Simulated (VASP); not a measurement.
```
SrZn2Sb2
1.0
    4.51286     0.00000     0.00000
   -2.25643     3.90825     0.00000
    0.00000     0.00000     7.73990
Sr Zn Sb
1 2 2
Cartesian
  0.00000   0.00000   0.00000
  2.25643   1.30275   2.83396
  0.00000   2.60550   4.90594
  0.00000   2.60550   2.10548
  2.25643   1.30275   5.63442
```

Computed with revPBE GGA, VASP's PBE PAW potentials (set 64) (plane waves; VASP). Numerical set-up: 400 eV cut-off, 7×7×4 Γ-centred mesh, first-order Methfessel-Paxton smearing of 0.10 eV, potentials Sr_sv Zn Sb.

Problem. Give the force on each atom (eV/Å).

Solution. 
```
atom     Fx     Fy      Fz
----  -----  -----  ------
Sr1   0.000  0.000   0.000
Zn2   0.000  0.000  -0.011
Zn3   0.000  0.000   0.011
Sb4   0.000  0.000  -0.148
Sb5   0.000  0.000   0.148
```

Problem. Give the stress tensor in GPa (positive for a compressed cell).

Solution. 
```
2.57  0.00  0.00
0.00  2.57  0.00
0.00  0.00  1.89
```
The pressure is its mean diagonal, 2.35 GPa.

The structure comes from a computed database's SrZn2Sb2 entry (P-3m1); how it stands against other phases isn't given here. The cell was not relaxed at this level. The run is one of a series of settings (GGA = RE against the base run), some of them coarse on purpose.
